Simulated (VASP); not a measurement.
# AlFe with optB86b-vdW: from relaxation to properties, part 5 of 7

Aim: relax AlFe, then compute properties on the relaxed cell. The start is a cell from a database of measured crystal structures.

VASP 6.6.1, plane waves and PAW; the level of theory is named at each step.

Still holding for the runs below: The magnetic order is the lowest of the few collinear ones that converged above; longer or canted patterns were not tried.

So far, moment of the cell, from the last line of the log (μB): step 2 (magnetic order: ferromagnetic) 0.758; step 7 (full relaxation (optB86b-vdW)) 0.755; step 8 (second relaxation) 0.756; step 9 (single point with fields (optB86b-vdW)) 0.756.

### 10. Band structure (optB86b-vdW)

Level of this step: optB86b-vdW, spin-polarised from a ferromagnetic start; plane waves and PAW (Al, Fe) (VASP).

The mesh alone shows little of the dispersion and can miss band extrema, so KPOINTS_OPT adds a path through the symmetry points after the self-consistent cycle.

File INCAR:

```
SYSTEM = AlFe
PREC = Accurate
ENCUT = 400
EDIFF = 1E-06
NELM = 100
ISMEAR = 1
SIGMA = 0.2
LREAL = .FALSE.
ALGO = Normal
GGA = MK
AGGAC = 0
LUSE_VDW = .TRUE.
PARAM1 = 0.1234
PARAM2 = 1
LASPH = .TRUE.
NBANDS = 19
ISPIN = 2
MAGMOM = -0.024 0.783
LMAXMIX = 4
LORBIT = 11
LWAVE = .FALSE.
LCHARG = .FALSE.
KPAR = 4
```

File POSCAR:

```
AlFe
1.0
    2.8600240597      0.0000000000      0.0000000000
    0.0000000000      2.8600240597      0.0000000000
    0.0000000000      0.0000000000      2.8600240597
Al Fe
1 1
Direct
    0.0000000000      0.0000000000      0.0000000000
    0.5000000000      0.5000000000      0.5000000000
```

File KPOINTS:

```
Automatic mesh
0
Gamma
8 8 8
0 0 0
```

File KPOINTS_OPT:

```
Line mode
16
Line-mode
Reciprocal
  0.00000000   0.00000000   0.00000000 GAMMA
  0.00000000   0.50000000   0.00000000 X

  0.00000000   0.50000000   0.00000000 X
  0.50000000   0.50000000   0.00000000 M

  0.50000000   0.50000000   0.00000000 M
  0.00000000   0.00000000   0.00000000 GAMMA

  0.00000000   0.00000000   0.00000000 GAMMA
  0.50000000   0.50000000   0.50000000 R

  0.50000000   0.50000000   0.50000000 R
  0.00000000   0.50000000   0.00000000 X

  0.50000000   0.50000000   0.00000000 M
  0.50000000   0.50000000   0.50000000 R
```

The projector-augmented-wave data sets are Al and Fe (PBE family, release 64).

Launch:

```
mpirun -np 4 vasp_std
```

What it wrote:

```text
[... set-up lines as in an earlier step ...]
 entering main loop
       N       E                     dE             d eps       ncg     rms          rms(c)
DAV:   1     0.315652279788E+02    0.31565E+02   -0.35022E+03  2772   0.452E+02
DAV:   2    -0.927712948604E+01   -0.40842E+02   -0.36180E+02  2899   0.114E+02
DAV:   3    -0.109426983752E+02   -0.16656E+01   -0.16285E+01  3213   0.249E+01
DAV:   4    -0.109628840719E+02   -0.20186E-01   -0.20171E-01  3121   0.241E+00
DAV:   5    -0.109633802104E+02   -0.49614E-03   -0.49611E-03  3206   0.403E-01    0.136E+01
DAV:   6    -0.127297214182E+02   -0.17663E+01   -0.41707E+01  3086   0.614E+01    0.172E+01
DAV:   7    -0.919077081485E+01    0.35390E+01   -0.25996E+01  3146   0.392E+01    0.270E+00
DAV:   8    -0.916941781070E+01    0.21353E-01   -0.98020E-02  3410   0.212E+00    0.163E+00
DAV:   9    -0.915834470671E+01    0.11073E-01   -0.69690E-02  3323   0.194E+00    0.111E+00
DAV:  10    -0.916402441460E+01   -0.56797E-02   -0.20096E-03  3333   0.384E-01    0.490E-01
DAV:  11    -0.916581927010E+01   -0.17949E-02   -0.21860E-03  3532   0.365E-01    0.144E-01
DAV:  12    -0.916579603862E+01    0.23231E-04   -0.44213E-05  3038   0.400E-02    0.802E-02
DAV:  13    -0.916582184883E+01   -0.25810E-04   -0.24997E-05  3740   0.419E-02    0.244E-02
DAV:  14    -0.916582281423E+01   -0.96540E-06   -0.20437E-06  2737   0.905E-03
   1 F= -.91658228E+01 E0= -.91658382E+01  d E =0.460286E-04  mag=     0.7562
 Start KPOINTS_OPT (optional k-point list driver)
k-point batch [1-35\96]
       N       E                     dE             ncg
DAV:   1     0.343836107813E+04   -0.64555E+04     2748
DAV:   2     0.201336864074E+04   -0.14250E+04     2832
DAV:   3     0.195435689088E+04   -0.59012E+02     3215
DAV:   4     0.195367175240E+04   -0.68514E+00     3108
DAV:   5     0.195365631691E+04   -0.15435E-01     3100
DAV:   6     0.195365579669E+04   -0.52022E-03     3242
DAV:   7     0.195365577807E+04   -0.18619E-04     3143
DAV:   8     0.195365577747E+04   -0.60317E-06     2222
[...]
k-point batch [71-96\96]
       N       E                     dE             ncg
DAV:   1     0.711750012367E+04   -0.87220E+04     2056
DAV:   2     0.608305408742E+04   -0.10344E+04     2194
DAV:   3     0.604114679149E+04   -0.41907E+02     2471
DAV:   4     0.604067986987E+04   -0.46692E+00     2318
DAV:   5     0.604066945886E+04   -0.10411E-01     2416
DAV:   6     0.604066905715E+04   -0.40171E-03     2444
DAV:   7     0.604066904086E+04   -0.16286E-04     2485
DAV:   8     0.604066904033E+04   -0.53495E-06     1783
```

Run time: 15 s. Hardware: 4 MPI ranks of AMD EPYC 9R45, shared host; peak memory 0.84 GiB.

Parts of OUTCAR (step 10):

```text
   k-points           NKPTS =     35   k-points in BZ     NKDIM =     35   number of bands    NBANDS=     19

   NELECT =      11.0000    total number of electrons

 E-fermi :   8.1036

 spin component 1
 k-point     1 :       0.0000    0.0000    0.0000
  band No.  band energies     occupation
    ...
      2       5.5165      1.00000
      3       5.5165      1.00000
      4       7.7328      1.01246
      5       7.7329      1.01246
      6       7.7329      1.01246
      7      14.5507      0.00000
      8      14.5507      0.00000
      9      14.5507      0.00000
     10      17.5187      0.00000
     11      17.5187      0.00000
    ...

 k-point     2 :       0.1250    0.0000    0.0000
  band No.  band energies     occupation
    ...
      2       5.4825      1.00000
      3       5.6019      1.00000
      4       7.5652      1.00047
      5       7.5652      1.00047
      6       7.7507      1.01584
      7      12.6000      0.00000
      8      14.9686      0.00000
      9      14.9686      0.00000
     10      17.4448      0.00000
     11      19.2588      0.00000
    ...

Total vdW correction in eV:      1.8766378

  Total       -0.0081093     -0.0081093     -0.0081093      0.0000000      0.0000000      0.0000000
  in kB       -0.5553741     -0.5553741     -0.5553741      0.0000000      0.0000000      0.0000000
  external PRESSURE =      -0.5553741 kB  Pullay stress =       0.0000000 kB

  FREE ENERGIE OF THE ION-ELECTRON SYSTEM (eV)
  ---------------------------------------------------
  free  energy   TOTEN  =        -9.1658228142 eV

  energy  without entropy=       -9.1658688429  energy(sigma->0) =       -9.16583816

Total vdW correction in eV:      1.8766052

[... 12 parts as in an earlier step ...]

[... 11 further parts left out ...]
```

This step gave:

```
SCF cycles                                        : 14
bands                                             : 19
pressure                                          : -0.05554 GPa
moment of the cell, from the last line of the log : 0.7562 μB
```

Spin up. Electronic bands along the path, in eV, zero at the Fermi level; # counts the bands kept:

| point | #3 | #4 | #5 | #6 | #7 | #8 | #9 | #10 |
| --- | --- | --- | --- | --- | --- | --- | --- | --- |
| Γ | -2.59 | -0.37 | -0.37 | -0.37 | 6.45 | 6.45 | 6.45 | 9.42 |
| 0.47 of the way | -2.32 | -0.85 | -0.85 | -0.32 | 2.45 | 7.80 | 7.80 | 9.17 |
| X | -1.95 | -1.33 | -1.33 | -0.25 | 0.89 | 8.78 | 11.15 | 11.15 |
| 0.47 of the way | -1.73 | -1.66 | -1.23 | -0.66 | 0.83 | 6.33 | 6.68 | 12.42 |
| M | -2.12 | -2.12 | -1.10 | -1.10 | 0.42 | 3.27 | 4.17 | 13.02 |
| 0.47 of the way | -2.42 | -1.39 | -0.90 | -0.78 | 2.13 | 4.04 | 9.49 | 9.76 |
| Γ | -2.59 | -0.37 | -0.37 | -0.37 | 6.45 | 6.45 | 6.45 | 9.42 |
| 0.47 of the way | -2.42 | -1.30 | -1.13 | -1.13 | 3.76 | 3.76 | 5.63 | 11.99 |
| R | -3.67 | 0.47 | 0.47 | 2.99 | 2.99 | 2.99 | 4.45 | 6.04 |
| 0.53 of the way | -2.48 | -1.34 | -1.07 | -0.30 | 0.94 | 6.72 | 7.13 | 7.53 |
| X | -1.95 | -1.33 | -1.33 | -0.25 | 0.89 | 8.78 | 11.15 | 11.15 |
| jump to M | -2.12 | -2.12 | -1.10 | -1.10 | 0.42 | 3.27 | 4.17 | 13.02 |
| 0.47 of the way | -3.10 | -1.53 | 0.44 | 0.59 | 0.59 | 3.26 | 4.24 | 8.99 |
| R | -3.67 | 0.47 | 0.47 | 2.99 | 2.99 | 2.99 | 4.45 | 6.04 |

Of the projections kept (Al, Fe), the largest for each band there; the rest of the weight can lie on other orbitals:

| point | #3 | #4 | #5 | #6 | #7 | #8 | #9 | #10 |
| --- | --- | --- | --- | --- | --- | --- | --- | --- |
| Γ | Fe 1.00 | Fe 1.00 | Fe 1.00 | Fe 1.00 | Al 0.52 | Al 0.52 | Al 0.52 | Fe 1.00 |
| X | Fe 1.00 | Fe 0.97 | Fe 0.97 | Fe 1.00 | Fe 0.98 | - | Fe 1.00 | Fe 1.00 |
| M | Fe 0.59 | Fe 0.59 | Fe 1.00 | Fe 1.00 | Fe 1.00 | Fe 1.00 | Fe 0.74 | Al 1.00 |
| Γ | Fe 1.00 | Fe 1.00 | Fe 1.00 | Fe 1.00 | Al 0.52 | Al 0.52 | Al 0.52 | Fe 1.00 |
| R | Fe 0.87 | Fe 1.00 | Fe 1.00 | Fe 1.00 | Fe 1.00 | Fe 1.00 | Al 1.00 | Fe 0.71 |
| X | Fe 1.00 | Fe 0.97 | Fe 0.97 | Fe 1.00 | Fe 0.98 | - | Fe 1.00 | Fe 1.00 |

The electronic bands as a text plot (rows in eV, shown from -8.0 to 6.0 only):

```
    5.8 |           *           *    *****        **
    5.2 | *          *         **   *     ***     *
    4.6 |            **  *    **     **      *****            ***
    4.0 |             *** *****        **        *        ****
    3.4 |  *           ***               ****   *         *****
    2.8 |                    *               ***               **
    2.2 |   *               *                 * *              *
    1.7 |    *                               *   *            *
    1.1 |     *******     **                      ********   *
    0.5 |            *****                  * ***  *      *******
   -0.1 |*********               **        ***  **  *   ** *   *
   -0.7 | ***     ****     ******* ****   **      ** ***  *   *
   -1.3 |    ******************       ****         *******   *
   -1.9 |     ************                            ****  *
   -2.4 |*****           *****************          **    **
   -3.0 |   *          *** **             **      **        **
   -3.6 |    *        *   *                 ********          ***
   -4.2 |     *      *                      **   ** *        **
   -4.8 |           *  **                  *       * *    ***
   -5.4 |      *   ****  *                *         ***
   -6.0 |       ****      *                           ****
   -6.5 |                  *             *
   -7.1 |      *
   -7.7 |                   *           *
         Γ      X      M          Γ            R        X|M     R
```

Spin down. The electronic bands at the labelled points (eV, zero at the Fermi level; # counts the bands kept):

| point | #2 | #3 | #4 | #5 | #6 | #7 | #8 | #9 |
| --- | --- | --- | --- | --- | --- | --- | --- | --- |
| Γ | -2.14 | -2.14 | 0.43 | 0.43 | 0.43 | 6.49 | 6.49 | 6.49 |
| 0.47 of the way | -2.60 | -1.85 | -0.11 | -0.11 | 0.49 | 2.75 | 7.90 | 7.90 |
| X | -5.98 | -1.44 | -0.64 | -0.64 | 0.57 | 1.48 | 8.70 | 11.24 |
| 0.47 of the way | -4.97 | -1.24 | -1.18 | -0.52 | 0.11 | 1.42 | 6.58 | 6.87 |
| M | -2.23 | -2.09 | -2.09 | -0.37 | -0.37 | 1.07 | 3.67 | 4.70 |
| 0.47 of the way | -2.40 | -2.15 | -0.80 | -0.17 | -0.01 | 2.48 | 4.39 | 9.57 |
| Γ | -2.14 | -2.14 | 0.43 | 0.43 | 0.43 | 6.49 | 6.49 | 6.49 |
| 0.47 of the way | -2.03 | -2.03 | -0.69 | -0.48 | -0.48 | 4.08 | 4.08 | 5.88 |
| R | -3.27 | -3.27 | 1.11 | 1.11 | 3.09 | 3.09 | 3.09 | 4.39 |
| 0.53 of the way | -4.12 | -1.96 | -0.83 | -0.39 | 0.26 | 1.53 | 6.98 | 7.34 |
| X | -5.98 | -1.44 | -0.64 | -0.64 | 0.57 | 1.48 | 8.70 | 11.24 |
| jump to M | -2.23 | -2.09 | -2.09 | -0.37 | -0.37 | 1.07 | 3.67 | 4.70 |
| 0.47 of the way | -2.78 | -2.78 | -1.11 | 0.97 | 0.97 | 1.09 | 3.62 | 4.66 |
| R | -3.27 | -3.27 | 1.11 | 1.11 | 3.09 | 3.09 | 3.09 | 4.39 |

Of the projections kept (Al, Fe), the largest for each band there; the rest of the weight can lie on other orbitals:

| point | #2 | #3 | #4 | #5 | #6 | #7 | #8 | #9 |
| --- | --- | --- | --- | --- | --- | --- | --- | --- |
| Γ | Fe 1.00 | Fe 1.00 | Fe 1.00 | Fe 1.00 | Fe 1.00 | Al 0.53 | Al 0.53 | Al 0.53 |
| X | Fe 0.77 | Fe 1.00 | Fe 0.96 | Fe 0.96 | Fe 1.00 | Fe 0.98 | - | Fe 1.00 |
| M | Fe 1.00 | Fe 0.58 | Fe 0.58 | Fe 1.00 | Fe 1.00 | Fe 1.00 | Fe 1.00 | Fe 0.76 |
| Γ | Fe 1.00 | Fe 1.00 | Fe 1.00 | Fe 1.00 | Fe 1.00 | Al 0.53 | Al 0.53 | Al 0.53 |
| R | Fe 0.84 | Fe 0.84 | Fe 1.00 | Fe 1.00 | Fe 1.00 | Fe 1.00 | Fe 1.00 | Al 1.00 |
| X | Fe 0.77 | Fe 1.00 | Fe 0.96 | Fe 0.96 | Fe 1.00 | Fe 0.98 | - | Fe 1.00 |

The electronic bands as a text plot (rows in eV, shown from -8.0 to 6.4 only):

```
    6.1 |*          *            * ******          *
    5.5 |            *         **   *    ***      *
    4.9 | *          *****    * *    *      **   *        ****
    4.3 |             *   **** *      ***     ****            ***
    3.7 |  *           ***    *          ****   *         *****
    3.1 |                    *               ***               **
    2.5 |   *               *                 * *              *
    1.9 |    **            *                 *   **           *
    1.3 |      ************                    *  ***************
    0.7 |*********                *         ****** *    **  *  *
    0.1 |****     ****     ******* ****    **     * ****   *  *
   -0.5 |    *************** **       *****       *********
   -1.1 |         ****    ***                       *****    *
   -1.7 |  *******   *****                          **  ** **
   -2.3 |***           ********************        *      **
   -2.9 |   *           ****               ***  ***         ***
   -3.5 |    *        *                      ***** *          ***
   -4.1 |     *      *                      *     * *       **
   -4.7 |           * ****                 *       * *    **
   -5.3 |      *   ***                    *         ***
   -5.9 |       ****      *                           ****
   -6.5 |       *          *             *               *
   -7.1 |      *
   -7.7 |                   *           *
         Γ      X      M          Γ            R        X|M     R
```

There is no gap at this level.

Spin up: of the bands kept, 3 cross the Fermi level on this path. Spin down: of the bands kept, 3 cross the Fermi level on this path.

### 11. Total and projected DOS (optB86b-vdW)

A density of states needs more k-points than a total energy; ISMEAR = -5 takes tetrahedra, and LORBIT projects the states on the PAW spheres. The mesh is finer than in the run before.

Changes to INCAR since step 10:

```diff
@@ -5,3 +5,3 @@
 NELM = 100
-ISMEAR = 1
+ISMEAR = -5
 SIGMA = 0.2
@@ -23 +23,2 @@
 KPAR = 4
+NEDOS = 2001
```

POSCAR is that of step 10.

File KPOINTS:

```
Automatic mesh
0
Gamma
11 11 11
0 0 0
```

Launch:

```
mpirun -np 4 vasp_std
```

What it wrote:

```text
[... set-up lines as in an earlier step ...]
 entering main loop
       N       E                     dE             d eps       ncg     rms          rms(c)
DAV:   1     0.319362017113E+02    0.31936E+02   -0.33967E+03  4464   0.441E+02
DAV:   2    -0.918533487184E+01   -0.41122E+02   -0.36123E+02  4560   0.114E+02
DAV:   3    -0.109425897163E+02   -0.17573E+01   -0.17116E+01  5084   0.251E+01
DAV:   4    -0.109633903758E+02   -0.20801E-01   -0.20733E-01  5050   0.242E+00
DAV:   5    -0.109638557549E+02   -0.46538E-03   -0.46415E-03  5102   0.392E-01    0.136E+01
DAV:   6    -0.126602168464E+02   -0.16964E+01   -0.41990E+01  4920   0.613E+01    0.171E+01
DAV:   7    -0.920726417505E+01    0.34530E+01   -0.26077E+01  5100   0.391E+01    0.270E+00
DAV:   8    -0.918156589387E+01    0.25698E-01   -0.10173E-01  5449   0.219E+00    0.149E+00
DAV:   9    -0.916984574473E+01    0.11720E-01   -0.46562E-02  5194   0.160E+00    0.570E-01
DAV:  10    -0.917004825944E+01   -0.20251E-03   -0.92652E-04  4877   0.184E-01    0.243E-01
DAV:  11    -0.917068377599E+01   -0.63552E-03   -0.62166E-04  5843   0.167E-01    0.100E-01
DAV:  12    -0.917069805993E+01   -0.14284E-04   -0.89369E-05  5712   0.580E-02    0.629E-02
DAV:  13    -0.917074092217E+01   -0.42862E-04   -0.96595E-06  5539   0.252E-02    0.222E-02
DAV:  14    -0.917075741641E+01   -0.16494E-04   -0.93598E-07  3261   0.723E-03    0.393E-03
DAV:  15    -0.917074857369E+01    0.88427E-05   -0.48846E-07  2473   0.630E-03    0.181E-03
DAV:  16    -0.917074809258E+01    0.48111E-06   -0.51219E-08  2431   0.153E-03
   1 F= -.91707481E+01 E0= -.91707481E+01  d E =0.000000E+00  mag=     0.7031
 -----------------------------------------------------------------------------
|                                                                             |
|           W    W    AA    RRRRR   N    N  II  N    N   GGGG   !!!           |
|           W    W   A  A   R    R  NN   N  II  NN   N  G    G  !!!           |
|           W    W  A    A  R    R  N N  N  II  N N  N  G       !!!           |
|           W WW W  AAAAAA  RRRRR   N  N N  II  N  N N  G  GGG   !            |
|           WW  WW  A    A  R   R   N   NN  II  N   NN  G    G                |
|           W    W  A    A  R    R  N    N  II  N    N   GGGG   !!!           |
|                                                                             |
|     Tetrahedron method does not include variations of the Fermi             |
|     occupations, so forces and stress will be inaccurate. We suggest        |
|     using a different smearing scheme ISMEAR = 1 or 2 for metals in         |
|     relaxations.                                                            |
|                                                                             |
 -----------------------------------------------------------------------------
```

Wall time 15 s (4 MPI ranks); peak memory 0.91 GiB.

OUTCAR, selected parts (step 11):

```text
   k-points           NKPTS =     56   k-points in BZ     NKDIM =     56   number of bands    NBANDS=     19

   NELECT =      11.0000    total number of electrons

 E-fermi :   8.0833

 spin component 1
 k-point     1 :       0.0000    0.0000    0.0000
  band No.  band energies     occupation
    ...
      2       5.5462      1.00000
      3       5.5462      1.00000
      4       7.7465      1.00000
      5       7.7465      1.00000
      6       7.7465      1.00000
      7      14.5512      0.00000
      8      14.5512      0.00000
      9      14.5512      0.00000
     10      17.5272      0.00000
     11      17.5272      0.00000
    ...

 k-point     2 :       0.0909    0.0000    0.0000
  band No.  band energies     occupation
    ...
      2       5.5328      1.00000
      3       5.5925      1.00000
      4       7.6538      1.00000
      5       7.6538      1.00000
      6       7.7561      1.00000
      7      13.3141      0.00000
      8      14.7759      0.00000
      9      14.7759      0.00000
     10      17.4870      0.00000
     11      18.6591      0.00000
    ...

Total vdW correction in eV:      1.8765735

  Total       -0.0403412     -0.0403412     -0.0403412      0.0000000     -0.0000000      0.0000000
  in kB       -2.7628041     -2.7628041     -2.7628041      0.0000000     -0.0000000      0.0000000
  external PRESSURE =      -2.7628041 kB  Pullay stress =       0.0000000 kB

  FREE ENERGIE OF THE ION-ELECTRON SYSTEM (eV)
  ---------------------------------------------------
  free  energy   TOTEN  =        -9.1707480926 eV

  energy  without entropy=       -9.1707480926  energy(sigma->0) =       -9.17074809

Total vdW correction in eV:      1.8765651

 magnetization (x)
# of ion       s       p       d       tot
------------------------------------------
    1       -0.007  -0.014   0.000  -0.021
    2       -0.000   0.010   0.721   0.731
--------------------------------------------------
tot         -0.007  -0.004   0.721   0.709

[... 7 parts as in an earlier step ...]

[... 15 further parts left out ...]
```

With tetrahedra the forces and stress of a metal are not exact derivatives of the energy.

This step gave:

```
SCF cycles                                        : 16
irreducible k-points                              : 56
free energy (TOTEN)                               : -9.171 eV
Fermi energy                                      : 8.083 eV
pressure                                          : -0.2763 GPa
moment of the cell, from the last line of the log : 0.7031 μB
DOS at the Fermi level                            : 2.312 states/eV/cell
```

Spin moment in the PAW sphere by atom:

| atom | spin moment in the PAW sphere (μB) |
| --- | --- |
| Al1 | -0.021 |
| Fe2 | 0.731 |

The density of states has structure finer than the step of the table below, so its rows give means over 1 eV, whole bins alone (the curve runs from -12.0 to 7.93 eV). Peaks (eV: height): total down -1.9: 1.41, -0.9: 1.31, -0.3: 3.15, 1.5: 1.22; total up -3.4: 1.10, -2.2: 1.57, -1.0: 3.47, 1.0: 1.38; Fe d up -2.2: 0.974, -1.0: 2.98, 1.0: 1.11; Fe d down -1.9: 0.841, -0.3: 2.68, 1.5: 0.989; Fe p up -3.4: 0.0585, -2.2: 0.104, -0.7: 0.0626, 4.3: 0.0548.

States under -12.0 eV and over 7.9 eV are left out. Table of density of states by energy, zero at the Fermi level; means over each step; 7 of 12 lines; values in states/eV/cell:

| energy (eV) | total down | total up | Fe d up | Fe d down | Fe p up | Fe p down | Al p up |
| --- | --- | --- | --- | --- | --- | --- | --- |
| -11 | 0 | 0 | 0 | 0 | 0 | 0 | 0 |
| -10 | 0.0412 | 0.0432 | 6.2e-6 | 0 | 9.3e-4 | 8.5e-4 | 4.1e-4 |
| -9 | 0.0949 | 0.0962 | 7.5e-4 | 6.5e-4 | 0.00462 | 0.00448 | 0.00208 |
| -8 | 0.135 | 0.137 | 0.00311 | 0.00263 | 0.0102 | 0.00999 | 0.00455 |
| -7 | 0.191 | 0.196 | 0.0108 | 0.00871 | 0.0195 | 0.0191 | 0.00806 |
| -6 | 0.239 | 0.253 | 0.0343 | 0.0254 | 0.0268 | 0.0264 | 0.0103 |
| -5 | 0.298 | 0.319 | 0.0876 | 0.0673 | 0.0237 | 0.0245 | 0.0175 |
| -4 | 0.296 | 0.347 | 0.117 | 0.0824 | 0.0235 | 0.0220 | 0.0304 |
| -3 | 0.670 | 0.836 | 0.441 | 0.286 | 0.0435 | 0.0418 | 0.0650 |
| -2 | 0.949 | 1.02 | 0.702 | 0.575 | 0.0498 | 0.0564 | 0.0434 |
| -1 | 0.957 | 2.20 | 1.88 | 0.762 | 0.0420 | 0.0233 | 0.0281 |
| 0 | 1.98 | 0.515 | 0.414 | 1.69 | 0.0278 | 0.0450 | 0.00624 |
| 1 | 0.323 | 0.556 | 0.412 | 0.251 | 0.0318 | 0.0193 | 0.0210 |
| 2 | 0.576 | 0.322 | 0.173 | 0.398 | 0.0389 | 0.0419 | 0.0228 |
| 3 | 0.191 | 0.132 | 0.0505 | 0.0912 | 0.0206 | 0.0259 | 0.0127 |
| 4 | 0.262 | 0.391 | 0.135 | 0.0940 | 0.0438 | 0.0318 | 0.0179 |
| 5 | 0.524 | 0.464 | 0.144 | 0.184 | 0.0436 | 0.0475 | 0.0327 |
| 6 | 0.418 | 0.403 | 0.1000 | 0.118 | 0.0402 | 0.0402 | 0.0404 |
| 7 | 0.480 | 0.469 | 0.0970 | 0.114 | 0.0477 | 0.0453 | 0.0620 |

The finer mesh and the other smearing move the Fermi level by -0.02 eV from the 8×8×8 run, a small shift, which tests the Fermi level alone. Of the states within 0.3 eV of the Fermi level, the largest shares in the PAW spheres are Fe d 84 %. The rest lies in smaller channels or between the spheres.

[end of part 5 of 7]

[Lines on the potential files, build, host, timing and source positions are cut from VASP's logs without a mark.]

[Logs are printed without paths, hosts, clocks, repeated set-up lines and the standing remarks that a program may print on its own settings, such as how far it seeks lower states.]

[Hosts, paths, dates, database ids (printed as entryN), source tags and the programs' standing remarks are cut or masked in the printed files.]

[A measured line is paired with the nearest computed mode of its activity, which favours agreement.]

[In band tables of VASP the shares of atoms and orbitals are scaled to a sum of 1 inside the atoms' spheres.]
